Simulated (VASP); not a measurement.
```xyz
5
Lattice="4.0642 0.0000 0.0000 0.0000 4.0642 0.0000 0.0000 0.0000 4.0642" Properties=species:S:1:pos:R:3 pbc="T T T"
Sr     2.0321     2.0321     2.0321
Sn     0.0000     0.0000     0.0000
O      2.0321     0.0000     0.0000
O      0.0000     2.0321     0.0000
O      0.0000     0.0000     2.0321
```

These are PBEsol GGA with spin-orbit coupling, VASP's PBE PAW potentials (set 64) (plane waves; VASP) values and carry that method's errors. Settings: 520 eV cut-off, 5×5×5 Γ-centred mesh, Gaussian smearing of 0.050 eV, potentials Sr_sv Sn_d O.

### Question
Give the energies of bands 31 to 44 at the high-symmetry points, in eV from the valence-band maximum.

### Answer

| band | Γ | X | M | R |
|---|---|---|---|---|
| 31 | -1.10 | -2.69 | -1.74 | -2.50 |
| 32 | -1.10 | -2.69 | -1.74 | -2.50 |
| 33 | -1.10 | -1.79 | -1.74 | -0.68 |
| 34 | -1.10 | -1.79 | -1.74 | -0.68 |
| 35 | -1.08 | -1.32 | -1.72 | -0.68 |
| 36 | -1.08 | -1.32 | -1.72 | -0.68 |
| 37 | -0.91 | -1.27 | -1.72 | -0.02 |
| 38 | -0.91 | -1.27 | -1.72 | -0.02 |
| 39 | -0.83 | -1.24 | -0.69 | 0.00 |
| 40 | -0.83 | -1.24 | -0.69 | 0.00 |
| 41 | -0.83 | -1.21 | -0.08 | 0.00 |
| 42 | -0.83 | -1.21 | -0.08 | 0.00 |
| 43 | 1.30 | 5.32 | 6.93 | 5.28 |
| 44 | 1.30 | 5.32 | 6.93 | 5.28 |

The gap is indirect, 1.30 eV, from the valence maximum at R to the conduction minimum at Γ.

The structure comes from a computed database's SrSnO3 entry (Pm-3m); how it stands against other phases isn't given here. It was relaxed first.
